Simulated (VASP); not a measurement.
```yaml
crystal:
  lattice:
    - [5.32569, 0.00000, 0.00000]
    - [-1.77523, 5.02111, 0.00000]
    - [0.00000, 0.00000, 28.16713]
  atoms:
    - { symbol: Cs, position: [0.50000, 0.50000, 0.34562] }
    - { symbol: Cs, position: [0.00000, 0.00000, 0.50000] }
    - { symbol: Cs, position: [0.50000, 0.50000, 0.65438] }
```

These are PBE GGA, VASP's PBE PAW potentials (set 64) (plane waves; VASP) values and carry that method's errors. Settings: PREC = Normal, EDIFF = 1E-5, 400 eV cut-off, 6×6×1 Γ-centred mesh, first-order Methfessel-Paxton smearing of 0.10 eV, potentials Cs_sv.

Unless said otherwise, spin-orbit coupling is left out, though it shifts the bands of the heavy elements here.

Task: What does the run give for the energy per atom (σ→0), band gap (on the k-mesh) with the smallest direct gap where there is one?

Result: 
The band gap (on the k-mesh) comes out as none (metal, semimetal or under 0.01 eV) and the energy per atom (σ→0) is -0.779 eV/atom.

Only differences to runs with the same potentials and settings are physical.

The cell is a thin slab with vacuum, built from Cs (bcc): (110) face.
